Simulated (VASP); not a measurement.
Level of theory: PBE GGA, VASP's PBE PAW potentials (set 64) (plane waves; VASP).

VASP ran on this input.

**POSCAR**
```
PtAl2(111) slab
1
    4.2024604987     0.0000000000     0.0000000000
   -2.1012307521     3.6394375217     0.0000000000
    0.0000000000     0.0000000000    25.3780887293
Al Pt
6 3
Direct
  0.6666670000   0.3333330000   0.3427472640
  0.3333330000   0.6666670000   0.4666852455
  0.0000000000   0.0000000000   0.3981099530
  0.0000000000   0.0000000000   0.6018900470
  0.6666670000   0.3333330000   0.5333147545
  0.3333330000   0.6666670000   0.6572527360
  0.3333330000   0.6666670000   0.3666070407
  0.0000000000   0.0000000000   0.5000000000
  0.6666670000   0.3333330000   0.6333929593
```

### INCAR
```
SYSTEM  =  PtAl2(111) slab
PREC  =  Normal; ENCUT  =  400; LREAL  =  F
LASPH  =  T
EDIFF  =  1E-6; NELM  =  100; NELMIN  =  4
ALGO  =  Normal; LMAXMIX  =  6
ISMEAR  =  1; SIGMA  =  0.1
GGA  =  PE
LWAVE  =  F; LCHARG  =  F; LORBIT  =  11
LVHAR  =  T
DIPOL  =  0.5 0.5 0.5
LDIPOL  =  T; IDIPOL  =  3
```

KPOINTS:
```
Automatic
0
gamma
 8 8 1
0 0 0
```

POTCAR, in this order: Al Pt (PBE.64 set). Program: vasp_std. Read from the step before: WAVECAR.

Output

### OUTCAR
```
 ion  position               nearest neighbor table
   1  0.667  0.333  0.343-   7 2.50   7 2.50   7 2.50   3 2.80   3 2.80   3 2.80
   2  0.333  0.667  0.467-   7 2.54   8 2.57   8 2.57   8 2.57   5 2.96   5 2.96   5 2.96   3 2.99
                             3 2.99   3 2.99
   3  0.000  0.000  0.398-   7 2.55   7 2.55   7 2.55   8 2.59   1 2.80   1 2.80   1 2.80   2 2.99
                             2 2.99   2 2.99
   4  0.000  0.000  0.602-   9 2.55   9 2.55   9 2.55   8 2.59   6 2.80   6 2.80   6 2.80   5 2.99
                             5 2.99   5 2.99
   5  0.667  0.333  0.533-   9 2.54   8 2.57   8 2.57   8 2.57   2 2.96   2 2.96   2 2.96   4 2.99
                             4 2.99   4 2.99
   6  0.333  0.667  0.657-   9 2.50   9 2.50   9 2.50   4 2.80   4 2.80   4 2.80
   7  0.333  0.667  0.367-   1 2.50   1 2.50   1 2.50   2 2.54   3 2.55   3 2.55   3 2.55
   8  0.000  0.000  0.500-   2 2.57   5 2.57   5 2.57   2 2.57   5 2.57   2 2.57   4 2.59   3 2.59
  LATTYP: Found a hexagonal cell.
 ALAT       =     4.2024604987
 C/A-ratio  =     6.0388643123
 Subroutine PRICEL returns:
 Original cell was already a primitive cell.
 Subroutine GETGRP returns: Found 12 space group operations
The static configuration has the point symmetry D_3d.
The dynamic configuration has the point symmetry D_3d.
 Subroutine INISYM returns: Found 12 space group operations
 Subroutine IBZKPT returns following result:
 Found     10 irreducible k-points:

 Following reciprocal coordinates:
            Coordinates               Weight
  0.000000  0.000000  0.000000      1.000000
  0.125000  0.000000  0.000000      6.000000
  0.250000  0.000000  0.000000      6.000000
  0.375000  0.000000  0.000000      6.000000
  0.500000  0.000000  0.000000      3.000000
  0.125000  0.125000  0.000000      6.000000
  0.250000  0.125000  0.000000     12.000000
  0.375000  0.125000  0.000000     12.000000
  0.250000  0.250000  0.000000      6.000000
  0.375000  0.250000  0.000000      6.000000
   k-points           NKPTS =     10   k-points in BZ     NKDIM =     10   number of bands    NBANDS=     29
   number of dos      NEDOS =    301   number of ions     NIONS =      9
   total plane-waves  NPLWV =  72576
...
```

### OSZICAR
```
       N       E                     dE             d eps       ncg     rms          rms(c)
DAV:   1    -0.465787643211E+02   -0.46579E+02   -0.91143E-05   679   0.725E-02    0.137E-02
DAV:   2    -0.465787488477E+02    0.15473E-04   -0.17825E-04   712   0.117E-01    0.103E-02
DAV:   3    -0.465787411239E+02    0.77238E-05   -0.25781E-05   645   0.500E-02    0.202E-03
DAV:   4    -0.465787417075E+02   -0.58365E-06   -0.62228E-06   724   0.149E-02
   1 F= -.46578742E+02 E0= -.46579068E+02  d E =0.979724E-03
```

**OUTCAR**
```
------------------------ aborting loop because EDIFF is reached ----------------------------------------
  FORCE on cell =-STRESS in cart. coord.  units (eV):
  Direction    XX          YY          ZZ          XY          YZ          ZX
  --------------------------------------------------------------------------------------
  Total        2.8400865      2.8400865     -0.1950977     -0.0000004      0.0000000      0.0000000
  in kB       11.7231772     11.7231770     -0.8053151     -0.0000016      0.0000000      0.0000000
  external PRESSURE =       7.5470130 kB  Pullay stress =       0.0000000 kB
  volume of cell :      388.15
      direct lattice vectors                 reciprocal lattice vectors
     4.202460499  0.000000000  0.000000000     0.237955836  0.137383900  0.000000000
    -2.101230752  3.639437522  0.000000000     0.000000000  0.274767734  0.000000000
     0.000000000  0.000000000 25.378088729     0.000000000  0.000000000  0.039404071
 POSITION                                       TOTAL-FORCE (eV/Angst)
 -----------------------------------------------------------------------------------
      2.10123      1.21314      8.69827        -0.000000      0.000000      0.019803
     -0.00000      2.42629     11.84358         0.000000      0.000000     -0.013574
      0.00000      0.00000     10.10327        -0.000000     -0.000000     -0.003735
      0.00000      0.00000     15.27482         0.000000      0.000000      0.003735
      2.10123      1.21314     13.53451        -0.000000      0.000000      0.013574
     -0.00000      2.42629     16.67982         0.000000     -0.000000     -0.019803
     -0.00000      2.42629      9.30379         0.000000      0.000000      0.005155
      0.00000      0.00000     12.68904         0.000000      0.000000      0.000000
      2.10123      1.21314     16.07430        -0.000000      0.000000     -0.005155
 -----------------------------------------------------------------------------------
    total drift:                                0.000000     -0.000000      0.000000
  FREE ENERGIE OF THE ION-ELECTRON SYSTEM (eV)
  ---------------------------------------------------
  free  energy   TOTEN  =       -46.5787417075 eV

  energy  without entropy=      -46.5797214318  energy(sigma->0) =      -46.57906828

 total charge

# of ion       s       p       d       tot
------------------------------------------
    1        0.449   0.337   0.000   0.786
    2        0.401   0.354   0.000   0.755
    3        0.404   0.373   0.000   0.777
    4        0.404   0.373   0.000   0.777
    5        0.401   0.354   0.000   0.755
    6        0.449   0.337   0.000   0.786
    7        0.823   0.673   8.162   9.658
    8        0.832   0.701   8.156   9.688
    9        0.823   0.673   8.162   9.658
--------------------------------------------------
tot          4.985   4.176  24.480  33.640
```
(Selected blocks of OUTCAR.)

OUTCAR:
```
 val. band max:        0.5714515251   @ k =   0.2500   0.1250   0.0000

 cond. band min:       0.6580834454   @ k =   0.2500   0.0000   0.0000


 Fermi energy:         0.6359536152

 k-point     1 :       0.0000    0.0000    0.0000
  band No.  band energies     occupation
      1      -9.3745      2.00000
      2      -8.6670      2.00000
      3      -7.6525      2.00000
      4      -4.9811      2.00000
      5      -4.5343      2.00000
      6      -4.3601      2.00000
      7      -4.3601      2.00000
      8      -4.2675      2.00000
      9      -4.2675      2.00000
     10      -4.1602      2.00000
     11      -4.1602      2.00000
     12      -3.0344      2.00000
     13      -3.0344      2.00000
     14      -2.9145      2.00000
     15      -2.8243      2.00000
     16      -2.8242      2.00000
     17      -2.6969      2.00000
     18      -2.6969      2.00000
     19      -2.4863      2.00000
     20      -1.0405      2.00000
     21       1.3017     -0.00000
     22       2.0993     -0.00000
     23       2.0993     -0.00000
     24       3.1486      0.00000
     25       3.1486      0.00000
     26       3.9279      0.00000
     27       3.9464      0.00000
     28       4.0572      0.00000
     29       4.0572      0.00000

 k-point     2 :       0.1250    0.0000    0.0000
  band No.  band energies     occupation
      1      -9.1840      2.00000
      2      -8.4734      2.00000
      3      -7.4512      2.00000
      4      -5.0071      2.00000
      5      -4.6396      2.00000
      6      -4.4863      2.00000
      7      -4.2779      2.00000
      8      -4.2309      2.00000
      9      -4.1658      2.00000
     10      -4.1615      2.00000
     11      -4.0462      2.00000
     12      -3.2016      2.00000
     13      -3.0926      2.00000
     14      -3.0200      2.00000
     15      -2.8870      2.00000
     16      -2.8117      2.00000
     17      -2.7035      2.00000
     18      -2.6865      2.00000
     19      -2.1396      2.00000
...
```

Unless said otherwise, spin-orbit coupling is left out, though it shifts the bands of the heavy elements here.

The cell is a thin slab with vacuum, built from PtAl2 (fluorite): (111) face.
